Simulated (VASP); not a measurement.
**NbP: cell size and functional**

How much does the relaxed cell of NbP depend on the functional? The starting structure is a computed structure from the Materials Project. The first relaxation on each setting starts from this cell expanded by 3 % in volume.

Program: VASP 6.6.1. Level of theory: Kohn-Sham DFT with plane waves and PAW; PBEsol, LDA, PBE, PBEsol + D3(BJ), r2SCAN, PBEsol+U (Nb d 2 eV) and LDA+U (Nb d 2 eV). Results are calculated unless marked as measured.

### 1. The starting structure

Symmetry: I4_1md, No. 109, tetragonal system. The conventional cell has a = 3.350 Å, b = 3.350 Å, c = 11.480 Å, α = 90.00°, β = 90.00°, γ = 90.00°. Nearest to Nb lie 6 P at 2.55 Å. P has 6 Nb at 2.55 Å nearest. Farther neighbours are not listed.

Structure file:

```cif
data_structure
_symmetry_space_group_name_H-M 'P 1'
_symmetry_Int_Tables_number 1
_cell_length_a 3.3498
_cell_length_b 3.3498
_cell_length_c 6.2096
_cell_angle_alpha 105.648
_cell_angle_beta 74.352
_cell_angle_gamma 90.000
_cell_volume 64.41
loop_
_atom_site_label
_atom_site_type_symbol
_atom_site_fract_x
_atom_site_fract_y
_atom_site_fract_z
_atom_site_occupancy
Nb1 Nb 0.24988 0.25012 0.50024 1
Nb2 Nb 0.49988 0.50012 0.00024 1
P3 P 0.83275 0.66725 0.33450 1
P4 P 0.08275 0.91725 0.83450 1
```

### 2. Relaxation with PBEsol

PBEsol restores the gradient expansion of exchange and is tuned for the cells of solids. This run starts from the cell of an earlier relaxation, which isn't shown; the restart sets up the plane waves anew.

File INCAR:

```
SYSTEM = NbP
PREC = Accurate
ENCUT = 450
EDIFF = 1E-06
NELM = 100
ISMEAR = 1
SIGMA = 0.15
LREAL = .FALSE.
ALGO = Normal
GGA = PS
NBANDS = 24
LASPH = .TRUE.
LORBIT = 11
LWAVE = .FALSE.
LCHARG = .FALSE.
KPAR = 8
IBRION = 2
NSW = 50
ISIF = 3
EDIFFG = -0.006
```

File POSCAR:

```
NbP
1.0
    0.0000000000     -3.3188413479      0.0000000000
   -3.3188413479      0.0000000000      0.0000000000
    1.6594206739     -1.6594206739     -5.6421662941
Nb P
2 2
Direct
    0.2501941554      0.2498058446      0.4996116893
    0.5001941554      0.4998058446      0.9996116893
    0.8324344146      0.6675655854      0.3351311707
    0.0824344146      0.9175655854      0.8351311707
```

File KPOINTS:

```
Automatic mesh
0
Gamma
12 12 12
0 0 0
```

Potentials, in the order of the species: Nb_sv and P (PBE family, release 64).

Launch:

```
> mpirun -np 8 vasp_std
```

Output:

```text
[banner, memory and clock lines left out]
running    8 mpi-ranks, on    1 nodes
 distrk:  each k-point on    1 cores,    8 groups
 distr:  one band on    1 cores,    1 groups

 POSCAR found type information on POSCAR NbP
 POSCAR found :  2 types and       4 ions
|                                                                             |
|           W    W    AA    RRRRR   N    N  II  N    N   GGGG   !!!           |
|           W    W   A  A   R    R  NN   N  II  NN   N  G    G  !!!           |
|           W    W  A    A  R    R  N N  N  II  N N  N  G       !!!           |
|           W WW W  AAAAAA  RRRRR   N  N N  II  N  N N  G  GGG   !            |
|           WW  WW  A    A  R   R   N   NN  II  N   NN  G    G                |
|           W    W  A    A  R    R  N    N  II  N    N   GGGG   !!!           |
|                                                                             |
|     For optimal performance we recommend to set                             |
|       NCORE = 2 up to number-of-cores-per-socket                            |
|     NCORE specifies how many cores store one orbital (NPAR=cpu/NCORE).      |
|     This setting can greatly improve the performance of VASP for DFT.       |
|     The default, NCORE=1 might be grossly inefficient on modern             |
|     multi-core architectures or massively parallel machines. Do your        |
|     Unfortunately you need to use the default for GW and RPA                |
|     calculations (for HF NCORE is supported but not extensively tested      |
|     yet).                                                                   |
|                                                                             |

|                                                                             |
|               ----> ADVICE to this user running VASP <----                  |
|                                                                             |
|     You enforced a specific xc type in the INCAR file but a different       |
|     [... a line on the potential file left out ...]
|     I HOPE YOU KNOW WHAT YOU ARE DOING!                                     |
|                                                                             |

 LDA part: xc-table for (Slater+PW92), standard interpolation
 POSCAR, INCAR and KPOINTS ok, starting setup
 FFT: planning ... GRIDC
 FFT: planning ... GRID_SOFT
 FFT: planning ... GRID
 WAVECAR not read
 entering main loop
       N       E                     dE             d eps       ncg     rms          rms(c)
DAV:   1     0.312579942457E+03    0.31258E+03   -0.18010E+04  7840   0.135E+03
DAV:   2    -0.134297571227E+02   -0.32601E+03   -0.31924E+03  9448   0.496E+02
DAV:   3    -0.388108586372E+02   -0.25381E+02   -0.25008E+02 14568   0.101E+02
DAV:   4    -0.400906196649E+02   -0.12798E+01   -0.12761E+01 11384   0.199E+01
DAV:   5    -0.401482581838E+02   -0.57639E-01   -0.57623E-01 13512   0.445E+00    0.137E+01
DAV:   6    -0.378516248478E+02    0.22966E+01   -0.98777E+00 11752   0.207E+01    0.499E+00
DAV:   7    -0.378464196013E+02    0.52052E-02   -0.64714E-01 13160   0.429E+00    0.298E+00
DAV:   8    -0.378363670458E+02    0.10053E-01   -0.66549E-02 11176   0.174E+00    0.454E-01
DAV:   9    -0.378366393778E+02   -0.27233E-03   -0.91948E-03 13832   0.620E-01    0.299E-01
DAV:  10    -0.378368452674E+02   -0.20589E-03   -0.16739E-03 10216   0.401E-01    0.530E-02
DAV:  11    -0.378368212769E+02    0.23990E-04   -0.11631E-04 11416   0.875E-02    0.205E-02
DAV:  12    -0.378368201143E+02    0.11626E-05   -0.73879E-06 11280   0.273E-02    0.435E-03
DAV:  13    -0.378368197758E+02    0.33846E-06   -0.36069E-07  7728   0.531E-03
   1 F= -.37836820E+02 E0= -.37836727E+02  d E =-.378368E+02
 curvature:   0.00 expect dE= 0.000E+00 dE for cont linesearch  0.000E+00
 trial: gam= 0.00000 g(F)=  0.192E-07 g(S)=  0.165E-04 ort = 0.000E+00 (trialstep = 0.100E+01)
 search vector abs. value=  0.165E-04
 bond charge predicted
       N       E                     dE             d eps       ncg     rms          rms(c)
DAV:   1    -0.378369261154E+02   -0.10600E-03   -0.41749E-03 10632   0.682E-01    0.786E-02
DAV:   2    -0.378368391310E+02    0.86984E-04   -0.39518E-04 11672   0.186E-01    0.307E-02
DAV:   3    -0.378368163777E+02    0.22753E-04   -0.53769E-05 11992   0.612E-02    0.117E-02
DAV:   4    -0.378368172515E+02   -0.87381E-06   -0.20032E-05 13776   0.204E-02    0.689E-03
DAV:   5    -0.378368188360E+02   -0.15845E-05   -0.10339E-06  7768   0.751E-03    0.448E-03
DAV:   6    -0.378368203423E+02   -0.15063E-05   -0.11295E-06  7392   0.746E-03    0.199E-03
DAV:   7    -0.378368201811E+02    0.16120E-06   -0.43786E-07  6512   0.676E-03
   2 F= -.37836820E+02 E0= -.37836726E+02  d E =-.405278E-06
 trial-energy change:   -0.000000  1 .order   -0.000001   -0.000017    0.000015
 step:   0.5276(harm=  0.5276)  dis= 0.00001  next Energy=   -37.836824 (dE=-0.436E-05)
 bond charge predicted
       N       E                     dE             d eps       ncg     rms          rms(c)
DAV:   1    -0.378368486065E+02   -0.28264E-04   -0.94451E-04 10048   0.322E-01    0.377E-02
DAV:   2    -0.378368301067E+02    0.18500E-04   -0.93945E-05 11584   0.896E-02    0.150E-02
DAV:   3    -0.378368251011E+02    0.50057E-05   -0.12190E-05 11920   0.292E-02    0.572E-03
DAV:   4    -0.378368246731E+02    0.42795E-06   -0.43949E-06 10720   0.993E-03
   3 F= -.37836825E+02 E0= -.37836731E+02  d E =-.489728E-05
 curvature:  -0.26 expect dE=-0.248E-05 dE for cont linesearch -0.473E-06
 trial: gam= 0.00000 g(F)=  0.291E-06 g(S)=  0.912E-05 ort =-0.544E-05 (trialstep = 0.906E+00)
 search vector abs. value=  0.941E-05
 reached required accuracy - stopping structural energy minimisation
```

Run time: 54 s. Hardware: 8 MPI ranks of Intel Xeon Platinum 8259CL at 2.50GHz (Skylake/Cascade Lake), shared host; peak memory 2.3 GiB.

The logs omit lines about the potential files and the build; timing stands in the text.

From OUTCAR (step 2):

```text
ion  position               nearest neighbor table
   1  0.250  0.250  0.500-   4 2.52   4 2.52   3 2.52   3 2.52   3 2.52   3 2.52
   2  0.500  0.500  1.000-   3 2.52   3 2.52   4 2.52   4 2.52   4 2.52   4 2.52
   3  0.832  0.668  0.335-   2 2.52   2 2.52   1 2.52   1 2.52   1 2.52   1 2.52
   4  0.082  0.918  0.835-   1 2.52   1 2.52   2 2.52   2 2.52   2 2.52   2 2.52

  LATTYP: Found a body centered tetragonal cell.
 ALAT       =     3.3188413479
 C/A-ratio  =     3.4000819579

 Subroutine GETGRP returns: Found  8 space group operations
 (whereof  4 operations were pure point group operations)

The static configuration has the point symmetry C_2v.
 The point group associated with its full space group is C_4v.

 Found    163 irreducible k-points:

   k-points           NKPTS =    163   k-points in BZ     NKDIM =    163   number of bands    NBANDS=     24

   dimension x,y,z NGX =    24 NGY =   24 NGZ =   42
   dimension x,y,z NGXF=    48 NGYF=   48 NGZF=   84

   ENCUT  =  450.0 eV  33.07 Ry    5.75 a.u.   5.74  5.74 10.57*2*pi/ulx,y,z

   NELECT =      36.0000    total number of electrons

 k-points in reciprocal lattice and weights: Automatic mesh
   0.00000000  0.00000000  0.00000000       0.001
   0.08333333  0.00000000 -0.00000000       0.005
   0.16666667  0.00000000 -0.00000000       0.005
   0.25000000  0.00000000  0.00000000       0.005
   0.33333333  0.00000000  0.00000000       0.005
   0.41666667  0.00000000  0.00000000       0.005
   0.50000000  0.00000000  0.00000000       0.002
   0.08333333  0.08333333  0.00000000       0.002
   0.16666667  0.08333333 -0.00000000       0.009
[...]
-0.08333333  0.08333333  0.41666667       0.002
   0.00000000  0.00000000  0.50000000       0.001

 average (electrostatic) potential at core
       1 -77.3779       2 -77.3779       3 -77.3568       4 -77.3568

 E-fermi :  10.9360

 k-point     1 :       0.0000    0.0000    0.0000
  band No.  band energies     occupation
    ...
     14       8.6587      2.00000
     15       8.7025      2.00000
     16       9.1776      2.00000
     17       9.5733      2.00000
     18       9.5733      2.00000
     19      11.7664     -0.00000
     20      12.6062     -0.00000
     21      13.7434     -0.00000
     22      14.2125      0.00000
     23      14.2125      0.00000
    ...

 k-point     2 :       0.0833    0.0000   -0.0000
  band No.  band energies     occupation
    ...
     14       8.5794      2.00000
     15       8.7962      2.00000
     16       9.0860      2.00000
     17       9.5378      2.00000
     18       9.6614      2.00000
     19      11.6346     -0.00000
     20      12.4021     -0.00000
     21      13.5567     -0.00000
     22      14.0455      0.00000
     23      14.4600      0.00000
    ...

 k-point     3 :       0.1667    0.0000   -0.0000
  band No.  band energies     occupation
    ...
     14       8.3809      2.00000
     15       8.9662      2.00000
     16       9.1366      2.00000
     17       9.3692      2.00000
     18       9.9487      2.00000
     19      11.4229     -0.00004
     20      12.1187     -0.00000
     21      12.9870     -0.00000
     22      13.8714     -0.00000
     23      14.3361      0.00000
    ...

  Total        0.0191853      0.0191853      0.0044891      0.0000000     -0.0000000      0.0000000
  in kB        0.4947650      0.4947650      0.1157689      0.0000000     -0.0000000      0.0000000
  external PRESSURE =       0.3684330 kB  Pullay stress =       0.0000000 kB

  energy-cutoff  :      450.00
  volume of cell :       62.13
      direct lattice vectors                 reciprocal lattice vectors
     0.000000000 -3.318684062 -0.000000000     0.000000000 -0.301324254  0.088638442
    -3.318684062  0.000000000  0.000000000    -0.301324254  0.000000000 -0.088638442
     1.659342031 -1.659342031 -5.640893349    -0.000000000  0.000000000 -0.177276885

 POSITION                                       TOTAL-FORCE (eV/Angst)
 -----------------------------------------------------------------------------------
      0.00000     -1.65934     -2.81826         0.000000     -0.000000      0.001229
      0.00000     -3.31868     -5.63871         0.000000     -0.000000      0.001229
     -1.65934     -3.31868     -1.89043        -0.000000      0.000000     -0.001229
     -1.65934     -1.65934     -4.71088        -0.000000      0.000000     -0.001229
 -----------------------------------------------------------------------------------
    total drift:                               -0.000000      0.000000     -0.000326

  FREE ENERGIE OF THE ION-ELECTRON SYSTEM (eV)
  ---------------------------------------------------
  free  energy   TOTEN  =       -37.8368246731 eV

  energy  without entropy=      -37.8365442151  energy(sigma->0) =      -37.83673119

 reached required accuracy - stopping structural energy minimisation

 total charge
# of ion       s       p       d       tot
------------------------------------------
    1        2.161   6.035   2.506  10.702
    2        2.161   6.035   2.506  10.702
    3        1.019   1.536   0.000   2.555
    4        1.019   1.536   0.000   2.555
--------------------------------------------------
tot          6.359  15.142   5.012  26.514

[... 3 further parts left out ...]
```

CONTCAR:

```
NbP
   1.00000000000000
     0.0000000000000000   -3.3186840617385873   -0.0000000000000066
    -3.3186840617385873    0.0000000000000000    0.0000000000000066
     1.6593420308193074   -1.6593420308193074   -5.6408933486069763
  Nb              P
     2     2
Direct
     0.2501934439679221    0.2498065560320779    0.4996131121641575
     0.5001934439679222    0.4998065560320779    0.9996131121641576
     0.8324351260320820    0.6675648739679180    0.3351297478358411
     0.0824351260320821    0.9175648739679180    0.8351297478358410
```

The PAW data sets were made with PBE, which is usual practice but a small mismatch for other functionals. Methfessel-Paxton smearing is not meant for a cell with a gap. The run keeps the 8 symmetry operations of its start, so it cannot find a distortion of lower symmetry.

With PBEsol the relaxed cell holds 15.532 Å³ an atom, -3.55 % against the starting cell, with a = 3.319 Å and c = 11.282 Å. Pressures at 0.985 and 1.015 times this volume, from two more relaxations that aren't shown, give a bulk modulus of 200.8 GPa.

### 3. Relaxation with LDA

LDA, the lowest rung, knows the local density alone. This run starts from the cell of an earlier relaxation, which isn't shown; the restart sets up the plane waves anew.

INCAR: that of step 2 with these lines changed.

```diff
@@ -9,3 +9,3 @@
 ALGO = Normal
-GGA = PS
+GGA = CA
 NBANDS = 24
```

File POSCAR:

```
NbP
1.0
    0.0000000000     -3.3026675218      0.0000000000
   -3.3026675218      0.0000000000      0.0000000000
    1.6513337608     -1.6513337608     -5.6130357292
Nb P
2 2
Direct
    0.2502217585      0.2497782415      0.4995564829
    0.5002217585      0.4997782415      0.9995564829
    0.8324068115      0.6675931885      0.3351863771
    0.0824068115      0.9175931885      0.8351863771
```

KPOINTS is that of step 2.

Potentials, in the order of the species: Nb_sv and P (LDA family, release 64).

Launch:

```
> mpirun -np 8 vasp_std
```

Output:

```text
[banner, memory and clock lines left out]
running    8 mpi-ranks, on    1 nodes
[...]
[... a notice as in an earlier step ...]

 LDA part: xc-table for (Slater(with rela. corr.)+CA(PZ))
 , standard interpolation
 POSCAR, INCAR and KPOINTS ok, starting setup
[...]
entering main loop
       N       E                     dE             d eps       ncg     rms          rms(c)
DAV:   1     0.335151967643E+03    0.33515E+03   -0.17793E+04  7840   0.135E+03
DAV:   2    -0.134770662624E+02   -0.34863E+03   -0.34100E+03 10168   0.544E+02
DAV:   3    -0.395496356531E+02   -0.26073E+02   -0.25785E+02 14280   0.110E+02
DAV:   4    -0.411910664838E+02   -0.16414E+01   -0.16364E+01 12336   0.228E+01
[...]
DAV:  10    -0.390344295753E+02   -0.83532E-04   -0.17718E-03 11224   0.409E-01    0.584E-02
DAV:  11    -0.390344151494E+02    0.14426E-04   -0.12465E-04 12000   0.107E-01    0.201E-02
DAV:  12    -0.390344146958E+02    0.45358E-06   -0.56989E-06  9648   0.235E-02
   1 F= -.39034415E+02 E0= -.39034357E+02  d E =-.390344E+02
[...]
DAV:   4    -0.390343934179E+02    0.23022E-06   -0.45271E-05 15208   0.303E-02    0.120E-02
DAV:   5    -0.390343971611E+02   -0.37432E-05   -0.11867E-05 15464   0.236E-02    0.564E-03
DAV:   6    -0.390343973570E+02   -0.19591E-06   -0.13622E-06  7880   0.889E-03
   2 F= -.39034397E+02 E0= -.39034340E+02  d E =0.173388E-04
 trial-energy change:    0.000017  1 .order    0.000008   -0.000044    0.000060
 step:   0.3091(harm=  0.4239)  dis= 0.00002  next Energy=   -39.034421 (dE=-0.658E-05)
[...]
N       E                     dE             d eps       ncg     rms          rms(c)
DAV:   1    -0.390345679793E+02   -0.17082E-03   -0.59384E-03 10536   0.898E-01    0.985E-02
DAV:   2    -0.390344517759E+02    0.11620E-03   -0.61815E-04 13216   0.246E-01    0.393E-02
DAV:   3    -0.390344185051E+02    0.33271E-04   -0.79881E-05 14896   0.759E-02    0.140E-02
DAV:   4    -0.390344182505E+02    0.25457E-06   -0.21057E-05 15104   0.204E-02    0.763E-03
DAV:   5    -0.390344197854E+02   -0.15349E-05   -0.44564E-06 11392   0.157E-02    0.381E-03
DAV:   6    -0.390344199505E+02   -0.16507E-06   -0.10826E-06  7176   0.875E-03
   3 F= -.39034420E+02 E0= -.39034362E+02  d E =-.525466E-05
[...]
reached required accuracy - stopping structural energy minimisation
```

The job ended after 41 s (8 MPI ranks; peak memory 2.2 GiB; 5.3 min of CPU time).

OUTCAR, selected parts (step 3):

```text
  Total        0.0181414      0.0181414     -0.0088421      0.0000000      0.0000000     -0.0000000
  in kB        0.4748949      0.4748949     -0.2314648      0.0000000      0.0000000     -0.0000000
  external PRESSURE =       0.2394417 kB  Pullay stress =       0.0000000 kB

 POSITION                                       TOTAL-FORCE (eV/Angst)
 -----------------------------------------------------------------------------------
     -0.00000     -1.65123     -2.80347         0.000000     -0.000000      0.000196
     -0.00000     -3.30246     -5.60941         0.000000     -0.000000      0.000196
     -1.65123     -3.30246     -1.88100        -0.000000      0.000000     -0.000196
     -1.65123     -1.65123     -4.68694        -0.000000      0.000000     -0.000196
 -----------------------------------------------------------------------------------
    total drift:                                0.000000     -0.000000      0.000001

  FREE ENERGIE OF THE ION-ELECTRON SYSTEM (eV)
  ---------------------------------------------------
  free  energy   TOTEN  =       -39.0344199505 eV

  energy  without entropy=      -39.0342474629  energy(sigma->0) =      -39.03436245

[... 2 parts as in an earlier step ...]

[... 2 further parts left out ...]
[key lines of the parts left out:]
E-fermi :  11.0984
```

With LDA the relaxed cell holds 15.301 Å³ an atom, -4.98 % against the starting cell, with a = 3.302 Å and c = 11.224 Å. That is -1.48 % from PBEsol. Pressures at 0.985 and 1.015 times this volume, from two more relaxations that aren't shown, give a bulk modulus of 208.1 GPa.

(Part 1 of 3 ends here.)

[Lines on the potential files, build, host, timing and source positions are cut from VASP's logs without a mark.]

[Logs are printed without paths, hosts, clocks, repeated set-up lines and the standing remarks that a program may print on its own settings, such as how far it seeks lower states.]

[Hosts, paths, dates, database ids (printed as entryN), source tags and the programs' standing remarks are cut or masked in the printed files.]
